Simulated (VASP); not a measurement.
Calculation: PBE GGA, VASP's PBE PAW potentials (set 64) (plane waves; VASP).

VASP ran on this input.

### INCAR
```
SYSTEM = V2O3
PREC = Accurate
ENCUT = 400
EDIFF = 1E-6
NELM = 100
ALGO = Normal
LREAL = .FALSE.
LASPH = .TRUE.
ISMEAR = -1
SIGMA = 0.1
GGA = PE
LMAXMIX = 4
LWAVE = .FALSE.
LCHARG = .FALSE.
ISIF = 2
```

File POSCAR:
```
V2O3
5.3302180
  0.4640029732   0.2678922326   0.8443547712
 -0.4640029732   0.2678922326   0.8443547712
  0.0000000000  -0.5357844651   0.8443547712
V O
4 6
Cart
  0.0000000000  -0.0000000000   0.8920439287
  0.0000000000  -0.0000000000   0.3744882281
  0.0000000000  -0.0000000000   1.6410203850
  0.0000000000   0.0000000000   2.1585760856
 -0.1799403530   0.2678922326   1.4776208497
 -0.1420313101  -0.2897790279   1.4776208497
  0.3219716631   0.0218867954   1.4776208497
  0.1799403530  -0.2678922326   1.0554434640
  0.1420313101   0.2897790279   1.0554434640
 -0.3219716631  -0.0218867954   1.0554434640
```

### KPOINTS
```
Automatic
0
G
  6 6 6
0 0 0
```

POTCAR, in this order: V_sv O (PBE.64 set). Program: vasp_std.

Output of the run:

OSZICAR:
```
       N       E                     dE             d eps       ncg     rms          rms(c)
DAV:   1     0.119340988423E+04    0.11934E+04   -0.45736E+04  3512   0.159E+03
DAV:   2     0.483224022110E+02   -0.11451E+04   -0.11156E+04  3476   0.545E+02
DAV:   3    -0.102778536276E+03   -0.15110E+03   -0.14914E+03  4160   0.182E+02
DAV:   4    -0.108089341995E+03   -0.53108E+01   -0.51683E+01  4064   0.339E+01
DAV:   5    -0.108217811658E+03   -0.12847E+00   -0.12738E+00  3892   0.478E+00    0.559E+01
DAV:   6    -0.897880824547E+02    0.18430E+02   -0.19657E+02  3836   0.767E+01    0.197E+01
DAV:   7    -0.878567319073E+02    0.19314E+01   -0.35323E+01  3732   0.353E+01    0.174E+01
DAV:   8    -0.875832538169E+02    0.27348E+00   -0.52243E+00  3648   0.137E+01    0.364E+00
DAV:   9    -0.874743326094E+02    0.10892E+00   -0.48239E-01  4020   0.475E+00    0.726E-01
DAV:  10    -0.874703269753E+02    0.40056E-02   -0.77042E-02  4080   0.171E+00    0.275E-01
DAV:  11    -0.874703813704E+02   -0.54395E-04   -0.13250E-02  4116   0.656E-01    0.212E-01
DAV:  12    -0.874699262601E+02    0.45511E-03   -0.34035E-03  3920   0.357E-01    0.204E-02
DAV:  13    -0.874699371011E+02   -0.10841E-04   -0.99104E-05  3876   0.562E-02    0.810E-03
DAV:  14    -0.874699401168E+02   -0.30157E-05   -0.54385E-06  3180   0.109E-02    0.116E-02
DAV:  15    -0.874699392133E+02    0.90344E-06   -0.98233E-06  3448   0.185E-02
   1 F= -.87469939E+02 E0= -.87280389E+02  d E =-.379100E+00
```

### OUTCAR
```
------------------------ aborting loop because EDIFF is reached ----------------------------------------
  FORCE on cell =-STRESS in cart. coord.  units (eV):
  Direction    XX          YY          ZZ          XY          YZ          ZX
  --------------------------------------------------------------------------------------
  Total       -1.5791662     -1.5791661      2.6147449     -0.0000000      0.0000000      0.0000000
  in kB      -26.5305596    -26.5305578     43.9286547     -0.0000000      0.0000000      0.0000000
  external PRESSURE =      -3.0441542 kB  Pullay stress =       0.0000000 kB
  volume of cell :       95.37
      direct lattice vectors                 reciprocal lattice vectors
     2.473237000  1.427924000  4.500595000     0.202164208  0.116719564  0.074064281
    -2.473237000  1.427924000  4.500595000    -0.202164208  0.116719564  0.074064281
     0.000000000 -2.855848000  4.500595000     0.000000000 -0.233439128  0.074064281
  FREE ENERGIE OF THE ION-ELECTRON SYSTEM (eV)
  ---------------------------------------------------
  free  energy   TOTEN  =       -87.4699392133 eV

  energy  without entropy=      -87.0908390085  energy(sigma->0) =      -87.28038911
```
(Selected blocks of OUTCAR.)

At this cut-off the stress carries a Pulay error, which pulls relaxed volumes low.

The structure was generated: V2O3 was put into an ordered model structure, which need not be its known phase. The cell was not relaxed at this level. The run is one of a series of settings (ISPIN removed, LDAU removed, LDAUJ removed, LDAUL removed, LDAUTYPE removed, LDAUU removed, the spin start removed against the base run), some of them coarse on purpose. The run is not spin-polarised, so no magnetic state was tried. VASP warned that the highest band is occupied, so more bands are needed.
